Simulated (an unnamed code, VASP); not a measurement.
# PbO2 in two plane-wave programs, part 2 of 2

Aim: how closely do two programs agree when they are given the same cell, functional and k mesh? The cell is taken from a series of runs on this material, whose earlier steps may have relaxed, scaled, displaced or heated it; both programs get it as it stands.

VASP 6.6.1 and the unnamed code.

So far: Starting point; VASP: zone-centre phonons, PBE.

**2. VASP: zone-centre phonons, PBE (continued)**

Level of this step: PBE; plane waves and PAW (Pb_d, O) (VASP).

Numbers of over 12 decimals in the logs are rounded to 6 here.

Parts of OUTCAR (step 2):

```text
ion  position               nearest neighbor table
   1  0.222  0.444  0.348-   3 2.24   3 2.24   3 2.24   2 2.24   2 2.24   2 2.24
   2  0.556  0.111  0.385-   1 2.24   1 2.24   1 2.24
   3  0.889  0.778  0.311-   1 2.24   1 2.24   1 2.24

  LATTYP: Found a hexagonal cell.
 ALAT       =     3.4140320487
 C/A-ratio  =     8.4064823032

 Subroutine GETGRP returns: Found 12 space group operations
 (whereof  2 operations were pure point group operations)

The static configuration has the point symmetry C_1h.
 The point group associated with its full space group is D_3d.

 Found     12 irreducible k-points:

   k-points           NKPTS =     12   k-points in BZ     NKDIM =     12   number of bands    NBANDS=     19

   dimension x,y,z NGX =    28 NGY =   28 NGZ =  240
   dimension x,y,z NGXF=    56 NGYF=   56 NGZF=  480

   ENCUT  =  600.0 eV  44.10 Ry    6.64 a.u.   6.82  6.82 57.32*2*pi/ulx,y,z

   NELECT =      26.0000    total number of electrons

 k-points in reciprocal lattice and weights: Automatic mesh
   0.00000000  0.00000000  0.00000000       0.012
   0.11111111  0.00000000  0.00000000       0.074
   0.22222222  0.00000000  0.00000000       0.074
   0.33333333  0.00000000  0.00000000       0.074
   0.44444444  0.00000000  0.00000000       0.074
   0.11111111  0.11111111  0.00000000       0.074
   0.22222222  0.11111111  0.00000000       0.148
   0.33333333  0.11111111  0.00000000       0.148
   0.44444444  0.11111111  0.00000000       0.074
   0.22222222  0.22222222  0.00000000       0.074
   0.33333333  0.22222222  0.00000000       0.148
   0.33333333  0.33333333  0.00000000       0.025

 average (electrostatic) potential at core
       1-101.7105       2 -79.8469       3 -79.8469

  Total        0.0742813      0.0742813     -0.0119302      0.0000000      0.0000000      0.0000000
  in kB        0.4108111      0.4108111     -0.0659799      0.0000000      0.0000000      0.0000000
  external PRESSURE =       0.2518808 kB  Pullay stress =       0.0000000 kB

  energy-cutoff  :      600.00
  volume of cell :      289.70
      direct lattice vectors                 reciprocal lattice vectors
     3.414032049  0.000000000  0.000000000     0.292908791  0.169110969 -0.000000000
    -1.707016024  2.956638483  0.000000000     0.000000000  0.338221939  0.000000000
     0.000000000  0.000000000 28.700000000     0.000000000 -0.000000000  0.034843206

 POSITION                                       TOTAL-FORCE (eV/Angst)
 -----------------------------------------------------------------------------------
     -0.00000      1.31406     10.00000        -0.000000      0.000000     -0.000000
      1.70702      0.32852     11.06153         0.000000      0.000000      0.031995
      1.70702      2.29961      8.93847         0.000000     -0.000000     -0.031995
 -----------------------------------------------------------------------------------
    total drift:                                0.000000     -0.000001     -0.000014

 MACROSCOPIC STATIC DIELECTRIC TENSOR (including local field effects in DFT)
 ------------------------------------------------------
           1.910930     0.000000    -0.000000
           0.000000     1.910930     0.000000
           0.000000     0.000000     1.124347
 ------------------------------------------------------

 PIEZOELECTRIC TENSOR (including local field effects)  for field in x, y, z        (C/m^2)
          XX          YY          ZZ          XY          YZ          ZX
  --------------------------------------------------------------------------------
  x    -0.00000     0.00000     0.00000     0.00000     0.00000     0.00000
  y     0.00000     0.00000    -0.00000     0.00000     0.00000     0.00000
  z    -0.00000    -0.00000     0.00000     0.00000     0.00000     0.00000

 BORN EFFECTIVE CHARGES (including local field effects) (in |e|, cummulative output)
 ---------------------------------------------------------------------------------
 ion    1
    1     4.84855     0.00000    -0.00000
    2     0.00000     4.84855    -0.00000
    3     0.00000    -0.00000     0.64367
 ion    2
    1    -2.42427    -0.00000     0.00000
    2    -0.00000    -2.42427     0.00000
    3     0.00000    -0.00000    -0.32183
 ion    3
    1    -2.42427    -0.00000     0.00000
    2    -0.00000    -2.42427     0.00000
    3    -0.00000    -0.00000    -0.32183

 Eigenvectors and eigenvalues of the dynamical matrix
 ----------------------------------------------------

   1 f  =   12.346250 THz    77.573777 2PiTHz  411.826576 cm-1    51.059965 meV
             X         Y         Z           dx          dy          dz
     -0.000000  1.314062 10.000000     0.000000    0.000000   -0.365611
      1.707016  0.328515 11.061528     0.000000    0.000000    0.658152
      1.707016  2.299608  8.938472    -0.000000   -0.000000    0.658152

   2 f  =   12.144237 THz    76.304494 2PiTHz  405.088156 cm-1    50.224508 meV
             X         Y         Z           dx          dy          dz
     -0.000000  1.314062 10.000000    -0.000000   -0.000000    0.000000
      1.707016  0.328515 11.061528    -0.000000   -0.000000   -0.707107
      1.707016  2.299608  8.938472     0.000000    0.000000    0.707107

   3 f  =   10.282788 THz    64.608661 2PiTHz  342.996880 cm-1    42.526174 meV
             X         Y         Z           dx          dy          dz
     -0.000000  1.314062 10.000000     0.000000    0.000000    0.000000
      1.707016  0.328515 11.061528     0.539978    0.456534   -0.000000
      1.707016  2.299608  8.938472    -0.539978   -0.456534    0.000000

   4 f  =   10.282788 THz    64.608661 2PiTHz  342.996880 cm-1    42.526174 meV
             X         Y         Z           dx          dy          dz
     -0.000000  1.314062 10.000000     0.000000   -0.000000    0.000000
      1.707016  0.328515 11.061528     0.456534   -0.539978   -0.000000
      1.707016  2.299608  8.938472    -0.456534    0.539978    0.000000

   5 f  =    9.277552 THz    58.292577 2PiTHz  309.465818 cm-1    38.368854 meV
             X         Y         Z           dx          dy          dz
     -0.000000  1.314062 10.000000     0.279578    0.236376    0.000000
      1.707016  0.328515 11.061528    -0.502487   -0.424839   -0.000000
      1.707016  2.299608  8.938472    -0.502487   -0.424839    0.000000

   6 f  =    9.277552 THz    58.292577 2PiTHz  309.465818 cm-1    38.368854 meV
             X         Y         Z           dx          dy          dz
     -0.000000  1.314062 10.000000     0.236376   -0.279578    0.000000
      1.707016  0.328515 11.061528    -0.424839    0.502487   -0.000000
      1.707016  2.299608  8.938472    -0.424839    0.502487    0.000000

   7 f/i=    0.001951 THz     0.012258 2PiTHz    0.065074 cm-1     0.008068 meV
             X         Y         Z           dx          dy          dz
     -0.000000  1.314062 10.000000    -0.000000   -0.000000    0.930768
      1.707016  0.328515 11.061528    -0.000000   -0.000000    0.258526
      1.707016  2.299608  8.938472    -0.000000   -0.000000    0.258526

   8 f/i=    0.003516 THz     0.022092 2PiTHz    0.117282 cm-1     0.014541 meV
             X         Y         Z           dx          dy          dz
     -0.000000  1.314062 10.000000     0.930274    0.023497    0.000000
      1.707016  0.328515 11.061528     0.258797    0.006537    0.000000
      1.707016  2.299608  8.938472     0.258797    0.006537    0.000000

   9 f/i=    0.003516 THz     0.022092 2PiTHz    0.117282 cm-1     0.014541 meV
             X         Y         Z           dx          dy          dz
     -0.000000  1.314062 10.000000    -0.023497    0.930274    0.000000
      1.707016  0.328515 11.061528    -0.006537    0.258797    0.000000
      1.707016  2.299608  8.938472    -0.006537    0.258797    0.000000

 MACROSCOPIC STATIC DIELECTRIC TENSOR IONIC CONTRIBUTION
 ------------------------------------------------------
           1.502391     0.000000     0.000000
           0.000000     1.502391    -0.000000
           0.000000    -0.000000     0.014976
 ------------------------------------------------------

 ELASTIC MODULI CONTR FROM IONIC RELAXATION (kBar)
 Direction    XX          YY          ZZ          XY          YZ          ZX
 --------------------------------------------------------------------------------
 XX         -71.1125    -69.3656    -90.9457     -0.0000     -9.4380     -0.0000
 YY         -69.3656    -71.1125    -90.9457     -0.0000      9.4380      0.0000
 ZZ         -90.9457    -90.9457   -117.7567     -0.0000     -0.0000      0.0000
 XY          -0.0000     -0.0000     -0.0000     -0.8734      0.0000     -8.0566
 YZ          -9.4380      9.4380     -0.0000      0.0000   -101.9867     -0.0000
 ZX          -0.0000      0.0000      0.0000     -8.0566     -0.0000    -74.3173
 --------------------------------------------------------------------------------

 PIEZOELECTRIC TENSOR IONIC CONTR  for field in x, y, z        (C/m^2)
          XX          YY          ZZ          XY          YZ          ZX
  --------------------------------------------------------------------------------
  x     0.00000     0.00000     0.00000    -0.00000    -0.00000    -0.00000
  y    -0.00000     0.00000     0.00000     0.00000    -0.00000     0.00000
  z     0.00000     0.00000     0.00000    -0.00000     0.00000    -0.00000
```

Energies printed during the response cycles are not total energies of the cell. The dielectric response converges more slowly with the mesh than energies do, so tensor and charges may still move on a finer one.

**3. The unnamed code: zone-centre phonons, PBE**

The unnamed code runs on its default PAW (the set named soft_2) files.

The same cell, functional and mesh now go to the unnamed code, which takes its cutoff from its data sets.

input.yaml

```yaml
crystal:
  lattice:
    - [3.4140320487, 0.0, 0.0]
    - [-1.7070160243, 2.9566384835, 0.0]
    - [0.0, 0.0, 28.7]
  atoms:
    - { symbol: Pb, position: [0.2222222222, 0.4444444445, 0.3484320557] }
    - { symbol: O, position: [0.5555555555, 0.1111111112, 0.3854190896] }
    - { symbol: O, position: [0.8888888889, 0.7777777778, 0.3114450219] }
  periodic: [true, true, false]
kpoints:
  mp_grid: { grid: [9, 9, 1] }
hamiltonian:
  xc: pbe
scf:
  occupations: { method: fixed }
output:
  eigenvalues: true
phonons:
  method: dfpt
  dielectric: true
  raman: true
```

Started as:

```console
$ dft run input.yaml --threads 8 --pin off --max-ram 14336MiB --backend cpu --events-out ev --progress --plain --runs-dir out
```

The program printed:

```text
Warning: phonons.dielectric: true without phonons.rigid_motions: the static dielectric tensor ε⁰ will be withheld (ε∞, Z* and the rows of modes are given); for a crystal or a slab, whose only rigid motions are the translations, set phonons.rigid_motions: translations
Warning: crystal.symmetry: narrowed to the stabiliser of the run's FFT grids — unitary ops 12 → 6. A phonons.method: dfpt run fills in the rows of the dynamical matrix that it does not solve by its symmetry operations, which is exact only for operations that map its FFT grids onto themselves: filled in by any other, the frequencies could depend on the order in which like atoms are typed, or, by more than the grids' own error, on where the crystal sits among the grids' points. Excluded: 6 operations. The run can therefore solve more perturbations, solve them on more k-points, or both, and cost more. [rest of the remark cut]
Engine: dft, aarch64-unknown-linux-gnu
Pseudopotentials: kind: paw
Pseudopotential: Pb, paw, valence charge 14, recommended cutoff 420 eV (normal), Pb.paw
Pseudopotential: O, paw, valence charge 6, recommended cutoff 420 eV (normal), O.paw
Functional definition: PBE
  parameter kappa = 0.804
  parameter beta = 0.066725
  exchange = pbe_x(kappa = kappa, mu = beta*pi^2/3)
  correlation = pbe_c(beta = beta)
Crystal: 3 atoms, lattice volume = 289.699 Å³
Basis set: ecut = 420 eV, 5639 PW (Γ), exchange–correlation on 48×48×384 points (8 copies of the dense FFT grid, shifted against one another)
Bands: 17, of which v1, the nominal top of the filled ones, is band 13 counted from 1 (12 counted from 0)
Symmetry: 12 space group operations
k-points: 25 of 81 (irreducible under 2 space group operations, time reversal used)
Non-local potential: Pb, projectors of the file, l = 0: 2, l = 1: 2, l = 2: 2, l = 3: 2
Non-local potential: O, projectors of the file, l = 0: 2, l = 1: 2, l = 2: 1
PAW form: soft (Blöchl's): semilocal exchange-correlation on the pseudo side does not see the compensation charge
PAW one-centre angular grid: Pb, 590 points (default); XC on 64 Gauss nodes
PAW one-centre angular grid: O, 110 points (default); XC on 64 Gauss nodes
Initial density: superposition of atomic densities (neutral atoms: chi_scale 0, normalization atom), corrected by the library's trained network
Initial wavefunctions: pseudopotential atomic-orbital guess
Functional: x = pbe(κ = 0.804, μ = 0.219515), c = pbe(β = 0.066725)
SCF iter   1: F=—  HF=-13038.434541 eV  |F-HF|=—  |Δ(HF+E_count)|=         —  Δρ=1.30e-3  dr2=4.04e-3  ethr=1.77e-3  ⟨swp⟩=7.1  Hψ=2757  notcnv=0  defer=50
preconditioner: auto → none  [insulator: Δε(μ)=1.275 eV  Ē_g=16.241 eV  n_scr=16 (ndim 8)  ℏωp=11.1 eV  f_vac=0.820  ε∞_Penn≈1.5]
SCF iter   2: F=—  HF=-13038.436154 eV  |F-HF|=—  |Δ(HF+E_count)|=   1.61e-3  Δρ=8.29e-4  dr2=1.24e-3  ethr=1.55e-5  ⟨swp⟩=4.8  Hψ=1522  notcnv=0  defer=50
SCF iter   3: F=—  HF=-13038.436149 eV  |F-HF|=—  |Δ(HF+E_count)|=   5.36e-6  Δρ=3.33e-4  dr2=1.70e-4  ethr=4.79e-6  ⟨swp⟩=3.8  Hψ=948  notcnv=0  defer=50
SCF iter   4: F=—  HF=-13038.436316 eV  |F-HF|=—  |Δ(HF+E_count)|=   1.68e-4  Δρ=1.15e-4  dr2=2.12e-5  ethr=6.53e-7  ⟨swp⟩=3.3  Hψ=968  notcnv=0  defer=50
SCF iter   5: F=—  HF=-13038.436364 eV  |F-HF|=—  |Δ(HF+E_count)|=   4.76e-5  Δρ=2.18e-5  dr2=8.90e-7  ethr=8.15e-8  ⟨swp⟩=3.4  Hψ=862  notcnv=0  defer=50
SCF iter   6: F=—  HF=-13038.436369 eV  |F-HF|=—  |Δ(HF+E_count)|=   5.49e-6  Δρ=2.29e-6  dr2=1.49e-8  ethr=3.42e-9  ⟨swp⟩=3.6  Hψ=1022  notcnv=0  defer=50
SCF iter   7: F=—  HF=-13038.436369 eV  |F-HF|=—  |Δ(HF+E_count)|=   3.05e-9  Δρ=6.52e-7  dr2=8.81e-10  ethr=5.73e-11  ⟨swp⟩=3.4  Hψ=1037  notcnv=0  defer=50
SCF iter   8: F=-13038.436369 eV  HF=-13038.436369 eV  |F-HF|=3.49e-10  |Δ(HF+E_count)|=   2.30e-9  Δρ=8.71e-8  dr2=9.90e-12  ethr=1.00e-12  ⟨swp⟩=27.8  Hψ=5509  notcnv=0
SCF 1 converged in 8 iterations: F = -13038.436369 eV  dr2 = 9.90e-12
  greatest PAW one-centre occupation: 0.987 electrons in one spin orbital (limit 2), on the Pb atom at site 0 (counted from 0), in its partial waves of l = 2
NSCF: frozen V_eff on 2 k-points
DFPT response loops at Γ: preconditioner auto → none (the input reference at scf.mixing.eps_inf says where Resta's filter doesn't serve); β = 0.50; Broyden in place of MSR1
── the response to a field inside a basis, on 16×16×2 k-points: an SCF that follows is theirs, and a resumed run solves both again ──
Bands: 14, of which v1, the nominal top of the filled ones, is band 13 counted from 1 (12 counted from 0)
k-points: 136 of 512 (irreducible under 2 space group operations, time reversal used)
Initial density: handed on by an earlier stage of this run
Initial wavefunctions: pseudopotential atomic-orbital guess (no wavefunctions were taken with the density)
Eigensolver: Dense (136 Hₖ)
SCF iter   1: F=—  HF=-13038.433385 eV  |F-HF|=—  |Δ(HF+E_count)|=         —  Δρ=1.51e-4  dr2=1.36e-5  ethr=1.00e-1
preconditioner: auto → none  [insulator: Δε(μ)=1.319 eV  Ē_g=12.202 eV  n_scr=16 (ndim 8)  ℏωp=11.1 eV  f_vac=0.819  ε∞_Penn≈1.8]
SCF iter   2: F=—  HF=-13038.433387 eV  |F-HF|=—  |Δ(HF+E_count)|=   1.83e-6  Δρ=6.43e-5  dr2=5.65e-6  ethr=5.24e-8
SCF iter   3: F=—  HF=-13038.433388 eV  |F-HF|=—  |Δ(HF+E_count)|=   7.27e-7  Δρ=3.84e-5  dr2=1.42e-6  ethr=2.17e-8
SCF iter   4: F=—  HF=-13038.433388 eV  |F-HF|=—  |Δ(HF+E_count)|=   5.41e-8  Δρ=4.03e-6  dr2=1.70e-8  ethr=5.46e-9
SCF iter   5: F=—  HF=-13038.433388 eV  |F-HF|=—  |Δ(HF+E_count)|=   7.39e-9  Δρ=1.20e-6  dr2=1.43e-9  ethr=6.55e-11
SCF iter   6: F=-13038.433388 eV  HF=-13038.433388 eV  |F-HF|=1.27e-11  |Δ(HF+E_count)|=  7.49e-10  Δρ=5.06e-8  dr2=8.09e-12  ethr=5.49e-12
SCF 1 converged in 6 iterations: F = -13038.433388 eV  dr2 = 8.09e-12
DFPT response loops at Γ: mixed as the last ones told, above
DFPT response loops at Γ: mixed as the last ones told, above
SCF converged after 8 iterations
Free energy (F): -13038.436369 eV
Harris-Foulkes:  -13038.436369 eV  (|F-HF|=3.49e-10)
Internal energy: -13038.436369 eV  (E = F + TS)
E sigma→0 (E₀):  -13038.436369 eV
Fermi energy:    -8.089018 eV
--- Per-component energies (eV) ---
  E_band       = -449.316155
  E_kinetic    = 637.312287
  E_local      = -39023.147201  (includes V_loc(G=0)·N_el)
  E_nonlocal   = 451.101712
  E_hartree    = 19111.087402
  E_xc         = -363.144326
  E_vxc        = -314.660360  (∫ρ·V_xc dr)
  E_paw        = -10731.701570  (= ΣΔE_a)
  E_vpaw       = -422.102061  (= ΣTr[D̂ρ^β])
  E_aug_tail   = 0.004715  (compensation charges beyond the density's cutoff)
  E_ewald      = 16880.050613
  E_smearing   = -0.000000  (= −TS)
  E_closure    = -0.000000  (closes the sum)
  Σ components = -13038.436369   (vs F -13038.436369, Δ=0.00e0)
--- Band table (eV; the first three rows and the last of 25) ---
  k-point 0: bands = [... 9 lower, -9.2389, -8.6137, -8.4290, -8.4290, -6.8043, -2.9153, -0.3107, -0.1811]
  k-point 1: bands = [... 9 lower, -9.4135, -8.7984, -8.4130, -8.4021, -6.3954, -2.5216, -0.1913, 0.0374]
  k-point 2: bands = [... 9 lower, -9.8317, -9.0248, -8.3436, -8.3331, -5.6166, -1.7735, -0.0600, 0.6876]
  k-point 24: bands = [... 9 lower, -10.5380, -9.4816, -8.4164, -8.1126, -4.7164, -0.2680, -0.0329, 2.1291]
--- Phonons (Γ-DFPT): 6 representative perturbations + reference, on 25 of 81 k-points (Σ response iterations 29) ---
  ASR residual: 1.146e-4 → 0.000e0 eV/Å²; symmetrization residual: 2.453e-5 eV/Å²
  The last average, over the group as it would stand without the narrowing to the FFT grids, took up to 4.112e-6 eV/Å² of the zone centre's force constants
  ASR residual per site (eV/Å²): 1.15e-4 4.24e-5 3.28e-5
  Γ frequencies (cm⁻¹): 0.00 0.00 0.00 305.28 305.28 340.46 340.46 405.28 413.74
  ε∞ (high-frequency dielectric tensor):
        1.919496    -0.000000    -0.000000
       -0.000000     1.919496     0.000000
       -0.000000     0.000000     1.110697
  α∞ (the layer's polarisability for a field applied outside it; Å, Gaussian; ε∞ is over the cell's 28.700 Å):
        2.100011    -0.000000    -0.000000
       -0.000000     2.100011     0.000000
       -0.000000     0.000000     0.252818
  ε⁰ (static dielectric tensor): not given — the deck does not say what the cell's rigid motions are, and on a molecule in a box or a wire the rigid rotations would enter the sum over the modes at Γ. For a crystal or a slab, whose only rigid motions are the translations, set phonons.rigid_motions: translations.
  Born effective charges Z* (e; rows j = field, columns β = displacement):
    site 0:
         4.89114   -0.00000   -0.00000
        -0.00000    4.89114    0.00000
        -0.00000    0.00000    0.57177
    site 1:
        -2.44557    0.00000    0.00000
         0.00000   -2.44557   -0.00000
         0.00000   -0.00000   -0.28589
    site 2:
        -2.44557    0.00000    0.00000
         0.00000   -2.44557   -0.00000
         0.00000   -0.00000   -0.28589
  Z* charge neutrality: 3.201e-3 e pre-enforcement
  solved inside a basis spanned on kpoints, on 16×16×2 k-points: ε∞ is read to err by 4.4e-3, Z* by 1.8e-2 e (field_mesh: kpoints solves on kpoints); Z* is corrected for what the basis lacks
  Raman tensors (in the event stream and the table raman_tensors.tsv): an entry may err by 8.2e-3 Å², one of the second-order susceptibility by 4.9e-21 pm/V (basis, points and sum rule); their sum over the sites missed zero by 8.882e-16 Å² ahead of its enforcement
  optical modes at Γ without the LO–TO term, one row a degenerate level:
      ω (cm⁻¹)  modes    IR ((D/Å)²/amu)  static Raman (Å⁴/amu)  depolarisation
        305.28      2            39.8252                 0.0000               —
        340.46      2             0.0000                56.3902           0.750
        405.28      1             0.0000               184.2550           0.101
        413.74      1             0.2721                 0.0000               —
```

Wall time 3.1 min (8 threads of Arm Neoverse V2, shared host).

**4. Comparison**

Known differences besides the potentials themselves: fixed occupations in the unnamed code, narrow Gaussian smearing in VASP; the unnamed code cuts the interaction across the vacuum, VASP repeats the sheet without a dipole correction; VASP's response is taken on the typed mesh, the unnamed code refines its own for the field response alone; the cutoff is 420 eV in the unnamed code and 600 eV in VASP. Total energies have different zeros and are not compared.

Both answers:

```
                  quantity  unnamed  VASP  difference
optical mode 1 to 2 (cm⁻¹)   305.3  309.5     -1.35 %
optical mode 3 to 4 (cm⁻¹)   340.5  343.0     -0.74 %
     optical mode 5 (cm⁻¹)   405.3  405.1     +0.05 %
     optical mode 6 (cm⁻¹)   413.7  411.8     +0.46 %
```

Not compared: the dielectric constant (it scales with the vacuum, whose height the programs need not share). Modes are paired by rising frequency, not by their patterns, so a pair may set unlike modes beside each other; they are those without the splitting of longitudinal modes. Where the cell holds vacuum, a pressure given here is an average over it and none of the material.

**5. Results**

- r.m.s. difference of the optical zone-centre modes, each program's sorted by frequency (zone-centre phonons, PBE): 2.9 cm⁻¹
- difference in optical mode 1 to 2 (zone-centre phonons, PBE): -1.4 %

The r.m.s. difference of the optical zone-centre modes, each program's sorted by frequency is 2.9 cm⁻¹ (zone-centre phonons, PBE). Among the rows given in per cent, the largest difference of the zone-centre phonons, PBE pair is in optical mode 1 to 2, -1.4 %. Such differences can come from data sets, numerical settings and the points named under the comparisons, not from the functional's error against experiment.

[Lines on the potential files, build, host, timing and source positions are cut from VASP's logs without a mark.]

[Logs are printed without paths, hosts, clocks, repeated set-up lines and the standing remarks that a program may print on its own settings, such as how far it seeks lower states.]

[Hosts, paths, dates, database ids (printed as entryN), source tags and the programs' standing remarks are cut or masked in the printed files.]

[VASP runs that did not converge can be left out without a line of their own.]
